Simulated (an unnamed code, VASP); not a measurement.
# Si2Ni (NiSi2 strained to the junction's net): VASP beside the unnamed code, part 2 of 2

Aim: how closely do two programs agree when they are given the same cell, functional and k mesh? The cell is generated by rule, not measured, and may not be a known phase. Of the first pair: The structure shown is the start of the unnamed-code relaxation below; VASP solves that cell, so the two are compared at the walk's first step.

VASP 6.6.1 and the unnamed code.

So far: The structure; the unnamed code: relaxation, PBE; VASP: single point, PBE, start cell, pair 1.

## 3. VASP: single point, PBE, start cell, pair 1 (continued)

Level of this step: PBE, no spin polarisation; plane waves and PAW (Si, Ni); invented cell (VASP).

Numbers of over 12 decimals in the logs are rounded to 6 here.

Parts of OUTCAR (step 3):

```text
ion  position               nearest neighbor table
   1  0.000  0.000  0.000-   9 2.35   7 2.35   7 2.35   7 2.35   2 2.72   2 2.72   2 2.72   6 2.72
                             6 2.72   6 2.72
   2  0.667  0.333  0.167-   8 2.35   7 2.35   7 2.35   7 2.35   1 2.72   1 2.72   1 2.72   3 2.72
                             3 2.72   3 2.72
   3  0.333  0.667  0.333-   7 2.35   8 2.35   8 2.35   8 2.35   4 2.72   4 2.72   4 2.72   2 2.72
                             2 2.72   2 2.72
   4  0.000  0.000  0.500-   9 2.35   8 2.35   8 2.35   8 2.35   3 2.72   3 2.72   3 2.72   5 2.72
                             5 2.72   5 2.72
   5  0.667  0.333  0.667-   8 2.35   9 2.35   9 2.35   9 2.35   6 2.72   6 2.72   4 2.72   6 2.72
                             4 2.72   4 2.72
   6  0.333  0.667  0.833-   7 2.35   9 2.35   9 2.35   9 2.35   5 2.72   5 2.72   1 2.72   5 2.72
                             1 2.72   1 2.72
   7  0.333  0.667  0.083-   3 2.35   6 2.35   2 2.35   2 2.35   1 2.35   1 2.35   1 2.35   2 2.35

  LATTYP: Found a hexagonal cell.
 ALAT       =     3.8430000000
 C/A-ratio  =     2.4457946916

 Subroutine GETGRP returns: Found 12 space group operations
 (whereof  6 operations were pure point group operations)

The static configuration has the point symmetry C_3v.
 The point group associated with its full space group is D_3d.

 Found     50 irreducible k-points:

   k-points           NKPTS =     50   k-points in BZ     NKDIM =     50   number of bands    NBANDS=     36

   dimension x,y,z NGX =    30 NGY =   30 NGZ =   70
   dimension x,y,z NGXF=    60 NGYF=   60 NGZF=  140

   ENCUT  =  520.0 eV  38.22 Ry    6.18 a.u.   7.15  7.15 17.48*2*pi/ulx,y,z

   NELECT =      54.0000    total number of electrons

 k-points in reciprocal lattice and weights: Automatic mesh
   0.00000000  0.00000000  0.00000000       0.002
   0.08333333  0.00000000  0.00000000       0.014
   0.16666667  0.00000000  0.00000000       0.014
   0.25000000 -0.00000000  0.00000000       0.014
   0.33333333  0.00000000  0.00000000       0.014
   0.41666667  0.00000000  0.00000000       0.014
   0.50000000 -0.00000000  0.00000000       0.007
   0.08333333  0.08333333  0.00000000       0.014
   0.16666667  0.08333333  0.00000000       0.028
[...]
-0.25000000 -0.41666667  0.33333333       0.028
   0.33333333  0.33333333  0.33333333       0.009

 average (electrostatic) potential at core
       1 -80.0910       2 -80.0910       3 -80.0910       4 -80.0910       5 -80.0910
       6 -80.0910       7 -82.4871       8 -82.4871       9 -82.4871

 E-fermi :  10.1926

 k-point     1 :       0.0000    0.0000    0.0000
  band No.  band energies     occupation
    ...
     21       9.5116      1.99780
     22       9.5116      1.99780
     23       9.5116      1.99780
     24       9.5116      1.99780
     25       9.8270      1.94963
     26      11.6335      0.00000
     27      11.6335      0.00000
     28      11.9100      0.00000
     29      11.9100      0.00000
     30      11.9286      0.00000
    ...

 k-point     2 :       0.0833    0.0000    0.0000
  band No.  band energies     occupation
    ...
     21       8.6715      2.00000
     22       8.9494      1.99999
     23       9.3413      1.99960
     24       9.7451      1.97748
     25       9.7525      1.97578
     26      10.9945      0.00066
     27      11.1883      0.00009
     28      11.2030      0.00008
     29      11.7652      0.00000
     30      11.8300      0.00000
    ...

 k-point     3 :       0.1667    0.0000    0.0000
  band No.  band energies     occupation
    ...
     21       7.8855      2.00000
     22       8.3264      2.00000
     23       8.6338      2.00000
     24       9.0792      1.99997
     25       9.5263      1.99745
     26      10.3491      0.34582
     27      10.5103      0.08007
     28      10.6434      0.02181
     29      11.5467      0.00000
     30      11.6302      0.00000
    ...

  Total        0.3266996      0.3266997      1.5796413      0.0000000      0.0000000      0.0000000
  in kB        4.3540898      4.3540908     21.0526725      0.0000000      0.0000000      0.0000000
  external PRESSURE =       9.9202843 kB  Pullay stress =       0.0000000 kB

  energy-cutoff  :      520.00
  volume of cell :      120.22
      direct lattice vectors                 reciprocal lattice vectors
     3.843000000  0.000000000  0.000000000     0.260213375  0.150234245  0.000000000
    -1.921500000  3.328136000  0.000000000     0.000000000  0.300468490  0.000000000
     0.000000000  0.000000000  9.399189000     0.000000000  0.000000000  0.106392158

 POSITION                                       TOTAL-FORCE (eV/Angst)
 -----------------------------------------------------------------------------------
      0.00000      0.00000      0.00000        -0.000000      0.000000     -0.022831
      1.92150      1.10938      1.56653         0.000000     -0.000000      0.022831
      0.00000      2.21876      3.13306        -0.000000      0.000000     -0.022831
      0.00000      0.00000      4.69959        -0.000000     -0.000000      0.022831
      1.92150      1.10938      6.26613         0.000000      0.000000     -0.022831
      0.00000      2.21876      7.83266        -0.000000     -0.000000      0.022831
      0.00000      2.21876      0.78327        -0.000000     -0.000000     -0.000000
      1.92150      1.10938      3.91633        -0.000000      0.000000     -0.000000
      0.00000      0.00000      7.04939         0.000000     -0.000000     -0.000000
 -----------------------------------------------------------------------------------
    total drift:                                0.000000      0.000000     -0.000169

  FREE ENERGIE OF THE ION-ELECTRON SYSTEM (eV)
  ---------------------------------------------------
  free  energy   TOTEN  =       -52.1380504904 eV

  energy  without entropy=      -52.0475193025  energy(sigma->0) =      -52.09278490

 total charge
# of ion       s       p       d       tot
------------------------------------------
    1        0.742   0.836   0.000   1.578
    2        0.742   0.836   0.000   1.578
    3        0.742   0.836   0.000   1.578
    4        0.742   0.836   0.000   1.578
    5        0.742   0.836   0.000   1.578
    6        0.742   0.836   0.000   1.578
    7        0.552   0.780   8.439   9.771
    8        0.552   0.780   8.439   9.771
    9        0.552   0.780   8.439   9.771
--------------------------------------------------
tot          6.108   7.354  25.317  38.779

[... 3 further parts left out ...]
```

This run has no spin polarisation, so a moment on Ni, if there is one, isn't seen.

## 4. Differences

Known differences besides the potentials themselves: the data sets hold 78 valence electrons in the unnamed code (on its default PAW (the set named soft_2) files) and 54 in VASP; the cutoff is 420 eV in the unnamed code and 520 eV in VASP. Total energies have different zeros and are not compared.

The forces differ by 0.26 meV/Å r.m.s.; no other quantity is compared for this pair.

## 5. The unnamed code: relaxation, PBE

This run makes the geometry at which the two programs are then compared. The cell compared in this pair holds 121.29 Å³, against 120.22 Å³ for the pair before.

The structure compared here is the end of the unnamed-code relaxation.

This is the run of step 2 again, met here at its other cell.

## 6. VASP: single point, PBE, cell relaxed in part, pair 2

The same cell, functional, mesh and smearing now go to VASP, with its own data sets.

Contents of INCAR:

```
SYSTEM = Si2Ni
PREC = Accurate
ENCUT = 600
EDIFF = 1E-06
NELM = 120
ISMEAR = -1
SIGMA = 0.1
LREAL = .FALSE.
ALGO = Normal
GGA = PE
NBANDS = 36
LASPH = .TRUE.
LORBIT = 11
LWAVE = .FALSE.
LCHARG = .FALSE.
ISIF = 2
GGA_COMPAT = .FALSE.
KPAR = 2
```

Contents of POSCAR:

```
Si2Ni
1.0
    3.8430000000      0.0000000000      0.0000000000
   -1.9215000000      3.3281356267      0.0000000000
    0.0000000000      0.0000000000      9.4829604032
Si Ni
6 3
Direct
    0.0000000000      0.0000000000      0.9990585338
    0.6666666667      0.3333333333      0.1676081329
    0.3333333333      0.6666666667      0.3323918671
    0.0000000000      0.0000000000      0.5009414662
    0.6666666667      0.3333333333      0.6657252005
    0.3333333333      0.6666666667      0.8342747995
    0.3333333333      0.6666666667      0.0833333333
    0.6666666667      0.3333333333      0.4166666667
    0.0000000000      0.0000000000      0.7500000000
```

Contents of KPOINTS:

```
Automatic mesh
0
Gamma
12 12 3
0 0 0
```

PAW data sets: Si and Ni (PBE family, release 64).

Started as:

```console
mpirun -np 2 vasp_std
```

The program printed:

```text
[... set-up lines as in an earlier step ...]
 entering main loop
       N       E                     dE             d eps       ncg     rms          rms(c)
DAV:   1     0.358244481270E+03    0.35824E+03   -0.24971E+04  3600   0.175E+03
DAV:   2    -0.244038926935E+02   -0.38265E+03   -0.36856E+03  3608   0.369E+02
DAV:   3    -0.567831840501E+02   -0.32379E+02   -0.31046E+02  4188   0.119E+02
DAV:   4    -0.581251156437E+02   -0.13419E+01   -0.13275E+01  4496   0.220E+01
[...]
DAV:  13    -0.521454161765E+02    0.72427E-04   -0.54269E-04  4644   0.372E-01    0.258E-02
DAV:  14    -0.521454222877E+02   -0.61112E-05   -0.60425E-05  4660   0.703E-02    0.265E-02
DAV:  15    -0.521454227220E+02   -0.43434E-06   -0.38023E-06  3924   0.122E-02
   1 F= -.52145423E+02 E0= -.52100797E+02  d E =-.892520E-01
```

Parts of OUTCAR (step 6):

```text
  Total       -0.3390864     -0.3390864     -0.0019745      0.0000000      0.0000000     -0.0000000
  in kB       -4.4792535     -4.4792535     -0.0260823      0.0000000      0.0000000     -0.0000000
  external PRESSURE =      -2.9948631 kB  Pullay stress =       0.0000000 kB

 POSITION                                       TOTAL-FORCE (eV/Angst)
 -----------------------------------------------------------------------------------
      0.00000      0.00000      9.47403         0.000000     -0.000000     -0.002621
      1.92150      1.10938      1.58942        -0.000000      0.000000      0.002621
     -0.00000      2.21876      3.15206        -0.000000     -0.000000     -0.002621
      0.00000      0.00000      4.75041         0.000000      0.000000      0.002621
      1.92150      1.10938      6.31305         0.000000     -0.000000     -0.002621
     -0.00000      2.21876      7.91139         0.000000      0.000000      0.002621
     -0.00000      2.21876      0.79025        -0.000000     -0.000000      0.000000
      1.92150      1.10938      3.95123        -0.000000      0.000000      0.000000
      0.00000      0.00000      7.11222        -0.000000     -0.000000      0.000000
 -----------------------------------------------------------------------------------
    total drift:                                0.000000     -0.000000     -0.000000

  FREE ENERGIE OF THE ION-ELECTRON SYSTEM (eV)
  ---------------------------------------------------
  free  energy   TOTEN  =       -52.1454227220 eV

  energy  without entropy=      -52.0561707079  energy(sigma->0) =      -52.10079671

[... 1 part as in an earlier step ...]

[... 2 further parts left out ...]
[key lines of the parts left out:]
E-fermi :  10.0591
```

The run ends at a pressure of -0.30 GPa, with forces up to 0.0026 eV/Å.

## 7. Differences

What differs besides the data sets and the points named for the pairs above, as far as they apply: the data sets hold 78 valence electrons in the unnamed code (on its default PAW (the set named soft_2) files) and 54 in VASP; the cutoff is 420 eV in the unnamed code and 600 eV in VASP; the unnamed code's pressure holds a Pulay correction, VASP's none. Total energies have different zeros and are not compared.

Compared:

```tsv
quantity	unnamed code	VASP	difference
pressure (GPa)	-0.27	-0.30	+0.03
```

## 8. Results

| Property | Result |
| --- | --- |
| r.m.s. force difference (single point, PBE, start cell, pair 1) | 0.26 meV/Å |
| difference in pressure (single point, PBE, cell relaxed in part, pair 2) | 0.034 GPa |

In words: The difference in pressure is 0.034 GPa (single point, PBE, cell relaxed in part, pair 2), within the 1 GPa picked in this series as the mark of a large difference. The data sets hold unlike numbers of valence electrons (78 in the unnamed code and 54 in VASP), so part of the differences may come from the potentials. Such differences can come from data sets, numerical settings and the points named under the comparisons, not from the functional's error against experiment.

[Lines on the potential files, build, host, timing and source positions are cut from VASP's logs without a mark.]

[Logs are printed without paths, hosts, clocks, repeated set-up lines and the standing remarks that a program may print on its own settings, such as how far it seeks lower states.]

[Hosts, paths, dates, database ids (printed as entryN), source tags and the programs' standing remarks are cut or masked in the printed files.]

[VASP runs that did not converge can be left out without a line of their own.]
